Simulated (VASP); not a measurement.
# C (a cell with a defect) in VASP: single point with PBE

Aim: the single point of C (a cell with a defect) with PBE.

Program: VASP 6.6.1. These are calculated values, not measurements. Logs are shortened: lines on timing, memory, paths and dates and some standing lists are left out, and cuts for length are marked.

### Step 1. The cell of the first run

The cell holds a defect, 31 atoms: a = 6.178 Å, b = 6.178 Å, c = 6.178 Å, α = 109.47°, β = 109.47°, γ = 109.47°.

### Step 2. Single point, PBE

File INCAR:

```
PREC = Accurate
ENCUT = 520
EDIFF = 1E-6
ISMEAR = 0
SIGMA = 0.01
LREAL = Auto
LASPH = T
NELM = 80
ALGO = Normal
ISIF = 2
LWAVE = F
LCHARG = F
GGA = PE
NBANDS = 83
NELECT = 122.0
LUSENCCL = F
```

File KPOINTS:

```
regular mesh
0
Gamma
  3 3 3
```

File POSCAR:

```
C
1.0
   -3.5667400000      3.5667400000      3.5667400000
    3.5667400000     -3.5667400000      3.5667400000
    3.5667400000      3.5667400000     -3.5667400000
C
31
Direct
    0.2477223859      0.2477223859      0.4967985362
    0.5000000000      0.5000000000      0.0000000000
    0.7509238497      0.7509238497      0.5032014638
    0.2477223859      0.4967985362      0.2477223859
    0.5032014638      0.7509238497      0.7509238497
    0.7522776141      0.0000000000      0.2490761503
    0.0000000000      0.2490761503      0.7522776141
    0.5000000000      0.0000000000      0.5000000000
    0.7522776141      0.2490761503      0.0000000000
    0.0000000000      0.5000000000      0.5000000000
    0.2490761503      0.7522776141      0.0000000000
    0.7509238497      0.5032014638      0.7509238497
    0.0000000000      0.7522776141      0.2490761503
    0.2490761503      0.0000000000      0.7522776141
    0.4967985362      0.2477223859      0.2477223859
    0.2762651614      0.2762651614      0.2762651614
    0.5030789982      0.5030789982      0.7534593280
    0.7496196702      0.7496196702      0.2465406720
    0.0000000000      0.0000000000      0.7237348386
    0.5030789982      0.7534593280      0.5030789982
    0.7237348386      0.0000000000      0.0000000000
    0.0000000000      0.2503803298      0.4969210018
    0.2503803298      0.4969210018      0.0000000000
    0.7496196702      0.2465406720      0.7496196702
    0.0000000000      0.4969210018      0.2503803298
    0.2465406720      0.7496196702      0.7496196702
    0.4969210018      0.0000000000      0.2503803298
    0.0000000000      0.7237348386      0.0000000000
    0.2503803298      0.0000000000      0.4969210018
    0.4969210018      0.2503803298      0.0000000000
    0.7534593280      0.5030789982      0.5030789982
```

Potentials or basis: VASP PAW PBE potentials, release 64 (C).

Run with:

```sh
cat potpaw_PBE.64/C/POTCAR > POTCAR
mpirun -np 1 vasp_std > vasp.out
```

OUTCAR:

```text
PREC = Accurate
   ENCUT = 520
   EDIFF = 1E-6
   ISMEAR = 0
   LREAL = Auto
   LASPH = T
   NELM = 80
   ISIF = 2
   GGA = PE
   NELECT = 122.0

 ion  position               nearest neighbor table
   1  0.248  0.248  0.497-  16 1.49  22 1.54  29 1.54  17 1.58
   2  0.500  0.500  0.000-  23 1.54  30 1.54  18 1.54  17 1.54
   3  0.751  0.751  0.503-  19 1.49  20 1.54  31 1.54  18 1.58
   4  0.248  0.497  0.248-  16 1.49  23 1.54  25 1.54  20 1.58
   5  0.503  0.751  0.751-  21 1.49  20 1.54  17 1.54  26 1.58
   6  0.752  0.000  0.249-  21 1.49  22 1.54  18 1.54  27 1.58
   7  0.000  0.249  0.752-  19 1.49  23 1.54  24 1.54  22 1.58
   8  0.500  0.000  0.500-  27 1.54  29 1.54  24 1.54  20 1.54
   9  0.752  0.249  0.000-  21 1.49  25 1.54  24 1.54  30 1.58
  10  0.000  0.500  0.500-  22 1.54  25 1.54  26 1.54  31 1.54
  11  0.249  0.752  0.000-  28 1.49  27 1.54  26 1.54  23 1.58
  12  0.751  0.503  0.751-  28 1.49  17 1.54  31 1.54  24 1.58
  13  0.000  0.752  0.249-  28 1.49  29 1.54  18 1.54  25 1.58
  14  0.249  0.000  0.752-  19 1.49  30 1.54  26 1.54  29 1.58
  15  0.497  0.248  0.248-  16 1.49  27 1.54  30 1.54  31 1.58
  16  0.276  0.276  0.276-   1 1.49   4 1.49  15 1.49
  17  0.503  0.503  0.753-   2 1.54   5 1.54  12 1.54   1 1.58
  18  0.750  0.750  0.247-   2 1.54   6 1.54  13 1.54   3 1.58
  19  0.000  0.000  0.724-   7 1.49  14 1.49   3 1.49
  20  0.503  0.753  0.503-   8 1.54   5 1.54   3 1.54   4 1.58
  21  0.724  0.000  0.000-   6 1.49   9 1.49   5 1.49
  22  0.000  0.250  0.497-  10 1.54   6 1.54   1 1.54   7 1.58
  23  0.250  0.497  0.000-   2 1.54   7 1.54   4 1.54  11 1.58
  24  0.750  0.247  0.750-   8 1.54   7 1.54   9 1.54  12 1.58
  25  0.000  0.497  0.250-  10 1.54   9 1.54   4 1.54  13 1.58
  26  0.247  0.750  0.750-  10 1.54  11 1.54  14 1.54   5 1.58
  27  0.497  0.000  0.250-   8 1.54  11 1.54  15 1.54   6 1.58
  28  0.000  0.724  0.000-  11 1.49  13 1.49  12 1.49
  29  0.250  0.000  0.497-   8 1.54   1 1.54  13 1.54  14 1.58
  30  0.497  0.250  0.000-   2 1.54  14 1.54  15 1.54   9 1.58
  31  0.753  0.503  0.503-  10 1.54   3 1.54  12 1.54  15 1.58

  LATTYP: Found a body centered cubic cell.
 ALAT       =     7.1334800000

  Lattice vectors:

 A1 = (  -3.5667400000,   3.5667400000,   3.5667400000)
 A2 = (   3.5667400000,  -3.5667400000,   3.5667400000)
 A3 = (   3.5667400000,   3.5667400000,  -3.5667400000)

Analysis of symmetry for initial positions (statically):
=====================================================================
 Subroutine PRICEL returns:
 Original cell was already a primitive cell.

 Routine SETGRP: Setting up the symmetry group for a
 body centered cubic supercell.

 Subroutine GETGRP returns: Found 24 space group operations
 (whereof 24 operations were pure point group operations)
 out of a pool of 48 trial point group operations.

The static configuration has the point symmetry T_d .

Analysis of symmetry for dynamics (positions and initial velocities):
=====================================================================
 Subroutine PRICEL returns:
 Original cell was already a primitive cell.

 Routine SETGRP: Setting up the symmetry group for a
 body centered cubic supercell.

 Subroutine GETGRP returns: Found 24 space group operations
 (whereof 24 operations were pure point group operations)
 out of a pool of 48 trial point group operations.

The dynamic configuration has the point symmetry T_d .

 Subroutine INISYM returns: Found 24 space group operations
 (whereof 24 operations are pure point group operations),
 and found     1 'primitive' translations

----------------------------------------------------------------------------------------

                                     Primitive cell

  volume of cell :     181.4990

  direct lattice vectors                    reciprocal lattice vectors
    -3.566740000  3.566740000  3.566740000     0.000000000  0.140184034  0.140184034
     3.566740000 -3.566740000  3.566740000     0.140184034  0.000000000  0.140184034
     3.566740000  3.566740000 -3.566740000     0.140184034  0.140184034  0.000000000

  length of vectors
     6.177774897  6.177774897  6.177774897     0.198250162  0.198250162  0.198250162

  position of ions in fractional coordinates (direct lattice)
     0.247722386  0.247722386  0.496798536
     0.500000000  0.500000000  0.000000000
     0.750923850  0.750923850  0.503201464
     0.247722386  0.496798536  0.247722386
     0.503201464  0.750923850  0.750923850
     0.752277614  0.000000000  0.249076150
[... 23 lines left out ...]
     0.496921002  0.250380330  0.000000000
     0.753459328  0.503078998  0.503078998

  ion indices of the primitive-cell ions
   primitive index   ion index
                 1           1
                 2           2
                 3           3
                 4           4
                 5           5
                 6           6
[... 23 lines left out ...]
                30          30
                31          31

----------------------------------------------------------------------------------------

 KPOINTS: regular mesh

Automatic generation of k-mesh.
 Grid dimensions read from file:
 generate k-points for:    3    3    3

 Generating k-lattice:

  Cartesian coordinates                     Fractional coordinates (reciprocal lattice)
     0.000000000  0.046728011  0.046728011     0.333333333  0.000000000  0.000000000
     0.046728011  0.000000000  0.046728011     0.000000000  0.333333333  0.000000000
     0.046728011  0.046728011  0.000000000     0.000000000  0.000000000  0.333333333

  Length of vectors
     0.066083387  0.066083387  0.066083387

  Shift w.r.t. Gamma in fractional coordinates (k-lattice)
     0.000000000  0.000000000  0.000000000

 Subroutine IBZKPT returns following result:
 ===========================================

 Found      4 irreducible k-points:

 Following reciprocal coordinates:
            Coordinates               Weight
  0.000000  0.000000  0.000000      1.000000
  0.333333  0.000000  0.000000     12.000000
  0.333333  0.333333  0.000000      8.000000
 -0.333333  0.333333  0.333333      6.000000
   k-points           NKPTS =      4   k-points in BZ     NKDIM =      4   number of bands    NBANDS=     83
   number of dos      NEDOS =    301   number of ions     NIONS =     31
   total plane-waves  NPLWV = 110592
   dimension x,y,z NGX =    48 NGY =   48 NGZ =   48
   dimension x,y,z NGXF=    96 NGYF=   96 NGZF=   96
   ions per type =              31
   NGX,Y,Z   is equivalent  to a cutoff of  12.92, 12.92, 12.92 a.u.
   NGXF,Y,Z  is equivalent  to a cutoff of  25.83, 25.83, 25.83 a.u.
 SYSTEM =  unknown system
   PREC   = accura    normal or accurate (medium, high low for compatibility)
   ISTART =      0    job   : 0-new  1-cont  2-samecut
   ICHARG =      2    charge: 1-file 2-atom 10-const
   ISPIN  =      1    spin polarized calculation?
   LNONCOLLINEAR =      F non collinear calculations
   LSORBIT =      F    spin-orbit coupling
   LASPH  =      T    aspherical Exc in radial PAW
   ENCUT  =  520.0 eV  38.22 Ry    6.18 a.u.  11.49 11.49 11.49*2*pi/ulx,y,z
   NELM   =     80;   NELMIN=  2; NELMDL= -5     # of ELM steps
   EDIFF  = 0.1E-05   stopping-criterion for ELM
   LREAL  =      T    real-space projection
   EDIFFG = 0.1E-04   stopping-criterion for IOM
   NSW    =      0    number of steps for IOM
   IBRION =     -1    ionic relax: 0-MD 1-quasi-New 2-CG
   NFREE  =      0    steps in history (QN), initial steepest desc. (CG)
   ISIF   =      2    stress and relaxation
   ISYM   =      2    0-nonsym 1-usesym 2-fastsym
   POTIM  = 0.5000    time-step for ionic-motion
   TEBEG  =    0.0;   TEEND  =   0.0 temperature during run
   PSTRESS=    0.0 pullay stress
   NELECT =     122.0000    total number of electrons
   NUPDOWN=      -1.0000    fix difference up-down
   EMIN   =  10.00;   EMAX   =-10.00  energy-range for DOS
   EFERMI =   0.00;   METHOD = LEGACY
   ISMEAR =     0;   SIGMA  =   0.01  broadening in eV -4-tet -1-fermi 0-gaus
   EFERMI_NEDOS =   21; number of points for ismear=-14 and -15
   IALGO  =     38    algorithm
   IMIX   =      4    mixing-type and parameters
     AMIX     =   0.40;   BMIX     =  1.00
     AMIX_MAG =   1.60;   BMIX_MAG =  1.00
  volume/ion in A,a.u.               =       5.85        39.51
  Fermi-wavevector in a.u.,A,eV,Ry     =   1.434069  2.709997 27.981107  2.056553
  Thomas-Fermi vector in A             =   2.553518
   LORBIT       =      0    0 simple, 1 ext, 2 COOP (PROOUT), +10 PAW based schemes
   GGA     = PE    functional components
   LHFCALC =     F    Hartree Fock is set to
   AEXX    =    0.0000 exact exchange contribution
   IVDW    =     0    specifies the selected vdW correction
   LEPSILON=     F    determine dielectric tensor
   LRPA    =     F    only Hartree local field effects (RPA)
 non-spin polarized calculation
 Gauss-broadening in eV      SIGMA  =   0.01
  energy-cutoff  :      520.00
  volume of cell :      181.50
 maximum number of plane-waves:      4897
 NGX is ok and might be reduce to    48
   NGX = 23   NGY = 23   NGZ = 23

 number of electron     122.0000016 magnetization

 Free energy of the ion-electron system (eV)
  ---------------------------------------------------
  ext. energy  EPLUGINS =         0.00000000
  ---------------------------------------------------
  free energy    TOTEN  =      -295.50822934 eV

  energy without entropy =     -295.50822934  energy(sigma->0) =     -295.50822934

 E-fermi :   8.3148     XC(G=0): -12.9746

 val. band max:        8.2361340224   @ k =   0.3333   0.0000   0.0000
 cond. band min:       9.8066843287   @ k =  -0.3333   0.3333   0.3333
 fundamental gap:      1.5705503062
 Fermi energy:         8.3148160680

 k-point     1 :       0.0000    0.0000    0.0000
  band No.  band energies     occupation
      1     -12.0453      2.00000
      2      -8.0399      2.00000
      3      -8.0399      2.00000
      4      -8.0399      2.00000
      5      -7.6912      2.00000
      6      -7.6912      2.00000
[... 65 lines left out ...]
     72      15.4733      0.00000
     73      15.4733      0.00000

 k-point     2 :       0.3333    0.0000    0.0000
  band No.  band energies     occupation
      1     -11.5521      2.00000
      2     -10.0659      2.00000
      3      -8.8090      2.00000
      4      -8.7765      2.00000
      5      -8.6040      2.00000
      6      -8.1855      2.00000
[... 65 lines left out ...]
     72      16.5833      0.00000
     73      16.6619      0.00000

 k-point     3 :       0.3333    0.3333    0.0000
  band No.  band energies     occupation
      1     -10.6696      2.00000
      2     -10.6696      2.00000
      3     -10.3152      2.00000
      4      -9.0728      2.00000
      5      -7.7289      2.00000
      6      -7.7289      2.00000
[... 65 lines left out ...]
     72      15.9907      0.00000
     73      16.0311      0.00000

 k-point     4 :      -0.3333    0.3333    0.3333
  band No.  band energies     occupation
      1     -11.0640      2.00000
      2      -9.7422      2.00000
      3      -9.7422      2.00000
      4      -9.5988      2.00000
      5      -9.0891      2.00000
      6      -8.0341      2.00000
[... 65 lines left out ...]
     72      17.3581      0.00000
     73      17.3581      0.00000
 [bands above 73 left out]

------------------------ aborting loop because EDIFF is reached ----------------------------------------

  FORCE on cell =-STRESS in cart. coord.  units (eV):
  Direction    XX          YY          ZZ          XY          YZ          ZX
  --------------------------------------------------------------------------------------
  -------------------------------------------------------------------------------------
  Total      -23.1362954    -23.1362954    -23.1362954      0.0000000     -0.0000000      0.0000000
  in kB     -204.2349457   -204.2349457   -204.2349457      0.0000000     -0.0000000      0.0000000
  external PRESSURE =    -204.2349457 kB  Pullay stress =       0.0000000 kB

 VOLUME and BASIS-vectors are now :
 -----------------------------------------------------------------------------
  energy-cutoff  :      520.00
  volume of cell :      181.50
      direct lattice vectors                 reciprocal lattice vectors
    -3.566740000  3.566740000  3.566740000     0.000000000  0.140184034  0.140184034
     3.566740000 -3.566740000  3.566740000     0.140184034  0.000000000  0.140184034
     3.566740000  3.566740000 -3.566740000     0.140184034  0.140184034  0.000000000

 POSITION                                       TOTAL-FORCE (eV/Angst)
 -----------------------------------------------------------------------------------
      1.77195      1.77195     -0.00483        -0.006951     -0.006951     -0.042329
      0.00000      0.00000      3.56674        -0.000000      0.000000      0.000000
      1.79479      1.79479      3.56191         0.006951      0.006951     -0.042329
      1.77195     -0.00483      1.77195        -0.006951     -0.042329     -0.006951
      3.56191      1.79479      1.79479        -0.042329      0.006951      0.006951
     -1.79479      3.57157      1.79479        -0.006951      0.042329      0.006951
[... 23 lines left out ...]
     -0.87935      0.87935      2.66543         0.001692     -0.001692     -0.022533
      0.90131      2.68739      2.68739         0.022533      0.001692      0.001692
 -----------------------------------------------------------------------------------
    total drift:                                0.000001      0.000001      0.000001

  FREE ENERGIE OF THE ION-ELECTRON SYSTEM (eV)
  ---------------------------------------------------
  free  energy   TOTEN  =      -295.5082293357 eV

  energy  without entropy=     -295.5082293357  energy(sigma->0) =     -295.50822934
```

It took 61 s on 1 × NVIDIA H100 80GB with 1 thread of AMD EPYC 7R13 (Zen 3), shared host; peak memory 1.3 GiB.

What came out:

| Quantity | Value |
| --- | --- |
| Free energy | -295.5082 eV |
| Largest force | 0.055 eV/Å |

Forces in eV/Å, atoms in the order of the input:
```
C   -0.007 -0.007 -0.042
C    0.000  0.000  0.000
C    0.007  0.007 -0.042
C   -0.007 -0.042 -0.007
C   -0.042  0.007  0.007
C   -0.007  0.042  0.007
C    0.042  0.007 -0.007
C    0.000  0.000  0.000
C   -0.007  0.007  0.042
C    0.000  0.000  0.000
C    0.007 -0.007  0.042
C    0.007 -0.042  0.007
C    0.042 -0.007  0.007
C    0.007  0.042 -0.007
C   -0.042 -0.007 -0.007
C    0.032  0.032  0.032
C    0.002  0.002  0.023
C   -0.002 -0.002  0.023
C   -0.032 -0.032  0.032
C    0.002  0.023  0.002
C    0.032 -0.032 -0.032
C   -0.023 -0.002  0.002
C   -0.002  0.002 -0.023
C   -0.002  0.023 -0.002
C   -0.023  0.002 -0.002
C    0.023 -0.002 -0.002
C    0.002 -0.023 -0.002
C   -0.032  0.032 -0.032
C   -0.002 -0.023  0.002
C    0.002 -0.002 -0.023
C    0.023  0.002  0.002
```

Caveat: the cell carries a net charge on a neutralising background, which shifts energy and pressure; the cell is charged against a uniform background, so pressure and absolute levels hang on convention.
